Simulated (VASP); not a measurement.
Calculation: PBE GGA, VASP's PBE PAW potentials (set 64) (plane waves; VASP).

The input files of a VASP run:

**KPOINTS**
```
Automatic mesh
0
gamma
 3 3 3
0 0 0
```

POSCAR:
```
CsSnI3
1
    6.5094100000     0.0000000000     0.0000000000
    0.0000000000     6.5094100000     0.0000000000
    0.0000000000     0.0000000000     6.5094100000
Cs Sn I
1 1 3
Direct
  0.5000000000   0.5000000000   0.5000000000
  0.0000000000   0.0000000000   0.0000000000
  0.5000000000   0.0000000000   0.0000000000
  0.0000000000   0.5000000000   0.0000000000
  0.0000000000   0.0000000000   0.5000000000
```

### INCAR
```
LCHARG = .FALSE.
GGA = PE   ! PBE
NELM = 100   ! most electronic steps
SIGMA = 0.01
LASPH = .TRUE.   ! aspherical one-centre terms
ALGO = Normal   ! blocked Davidson
LWAVE = .FALSE.
ISMEAR = -1
LMAXMIX = 4
EDIFF = 1E-6
PREC = Accurate
LREAL = .FALSE.
ISIF = 2
ENCUT = 180   ! plane-wave cut-off (eV)
SYSTEM = CsSnI3
```

POTCAR, in this order: Cs_sv Sn_d I (PBE.64 set). Program: vasp_std.

What VASP printed:

OSZICAR:
```
       N       E                     dE             d eps       ncg     rms          rms(c)
DAV:   1     0.208042121988E+03    0.20804E+03   -0.11203E+04   240   0.635E+02
DAV:   2     0.310097117267E+01   -0.20494E+03   -0.20166E+03   272   0.194E+02
DAV:   3    -0.137149981547E+02   -0.16816E+02   -0.16780E+02   230   0.611E+01
DAV:   4    -0.140094874025E+02   -0.29449E+00   -0.29435E+00   264   0.933E+00
DAV:   5    -0.140146702356E+02   -0.51828E-02   -0.51826E-02   230   0.116E+00    0.445E+00
DAV:   6    -0.135945518225E+02    0.42012E+00   -0.80805E-01   226   0.473E+00    0.299E+00
DAV:   7    -0.135644544590E+02    0.30097E-01   -0.41851E-01   244   0.302E+00    0.136E+00
DAV:   8    -0.135704878935E+02   -0.60334E-02   -0.64417E-02   218   0.150E+00    0.254E-01
DAV:   9    -0.135692549132E+02    0.12330E-02   -0.85237E-03   246   0.563E-01    0.116E-01
DAV:  10    -0.135694529788E+02   -0.19807E-03   -0.11171E-03   226   0.196E-01    0.554E-02
DAV:  11    -0.135695234918E+02   -0.70513E-04   -0.37938E-04   226   0.962E-02    0.329E-02
DAV:  12    -0.135695252287E+02   -0.17369E-05   -0.13372E-05   244   0.162E-02    0.252E-02
DAV:  13    -0.135695244650E+02    0.76378E-06   -0.38234E-06   208   0.106E-02
   1 F= -.13569524E+02 E0= -.13569524E+02  d E =-.193005E-13
```

### OUTCAR
```
------------------------ aborting loop because EDIFF is reached ----------------------------------------
  FORCE on cell =-STRESS in cart. coord.  units (eV):
  Direction    XX          YY          ZZ          XY          YZ          ZX
  --------------------------------------------------------------------------------------
  Total      -12.7456339    -12.7456339    -12.7456339     -0.0000000     -0.0000000     -0.0000000
  in kB      -74.0367154    -74.0367154    -74.0367154     -0.0000000     -0.0000000     -0.0000000
  external PRESSURE =     -74.0367154 kB  Pullay stress =       0.0000000 kB
  volume of cell :      275.82
      direct lattice vectors                 reciprocal lattice vectors
     6.509410000  0.000000000  0.000000000     0.153623754  0.000000000  0.000000000
     0.000000000  6.509410000  0.000000000     0.000000000  0.153623754  0.000000000
     0.000000000  0.000000000  6.509410000     0.000000000  0.000000000  0.153623754
 POSITION                                       TOTAL-FORCE (eV/Angst)
 -----------------------------------------------------------------------------------
      3.25470      3.25470      3.25470         0.000000      0.000000      0.000000
      0.00000      0.00000      0.00000         0.000000      0.000000      0.000000
      3.25470      0.00000      0.00000         0.000000      0.000000      0.000000
      0.00000      3.25470      0.00000         0.000000      0.000000      0.000000
      0.00000      0.00000      3.25470         0.000000      0.000000      0.000000
 -----------------------------------------------------------------------------------
    total drift:                               -0.000000      0.000000     -0.000000
  FREE ENERGIE OF THE ION-ELECTRON SYSTEM (eV)
  ---------------------------------------------------
  free  energy   TOTEN  =       -13.5695244650 eV

  energy  without entropy=      -13.5695244650  energy(sigma->0) =      -13.56952446
```
(Selected blocks of OUTCAR.)

**OUTCAR**
```
 val. band max:        0.1200700201   @ k =   0.3333   0.3333   0.3333

 cond. band min:       3.1076911849   @ k =   0.3333   0.3333   0.3333


 Fermi energy:         0.4192172543

 k-point     1 :       0.0000    0.0000    0.0000
  band No.  band energies     occupation
      1     -20.7103      2.00000
      2     -20.7103      2.00000
      3     -20.7103      2.00000
      4     -20.6928      2.00000
      5     -20.6928      2.00000
      6     -20.5485      2.00000
      7     -10.9323      2.00000
      8     -10.4679      2.00000
      9     -10.4679      2.00000
     10      -7.3027      2.00000
     11      -7.3027      2.00000
     12      -7.3027      2.00000
     13      -4.6205      2.00000
     14      -2.2660      2.00000
     15      -2.2660      2.00000
     16      -2.2660      2.00000
     17      -0.2463      2.00000
     18      -0.2463      2.00000
     19      -0.2463      2.00000
     20      -0.1526      2.00000
     21      -0.1526      2.00000
     22      -0.1526      2.00000
     23       4.0307      0.00000
     24       5.1998      0.00000
     25       5.1998      0.00000
     26       5.5558      0.00000

 k-point     2 :       0.3333    0.0000    0.0000
  band No.  band energies     occupation
      1     -20.7269      2.00000
      2     -20.7098      2.00000
      3     -20.7098      2.00000
      4     -20.7086      2.00000
      5     -20.6954      2.00000
      6     -20.5484      2.00000
      7     -10.8439      2.00000
      8     -10.5589      2.00000
      9     -10.4667      2.00000
     10      -7.3006      2.00000
     11      -7.3006      2.00000
     12      -7.2986      2.00000
     13      -5.0797      2.00000
     14      -2.1952      2.00000
     15      -2.1952      2.00000
     16      -1.1407      2.00000
     17      -0.3800      2.00000
     18      -0.3800      2.00000
     19      -0.3284      2.00000
     20      -0.2138      2.00000
     21      -0.2138      2.00000
     22      -0.1265      2.00000
...
```

At this cut-off the stress carries a Pulay error, which pulls relaxed volumes low. Unless said otherwise, spin-orbit coupling is left out, though it shifts the bands of the heavy elements here. The band edges printed are those on the 3 × 3 × 3 mesh, which misses R (½, ½, ½), where this cubic perovskite has its direct gap. The true PBE gap is therefore far smaller than these edges suggest.

The structure comes from a computed database's CsSnI3 entry; how it stands against other phases isn't given here. The cell was not relaxed at this level, and its volume differs by +4.6 % from the start's. The run is one of a series of settings (ENCUT = 180 against the base run), some of them coarse on purpose.
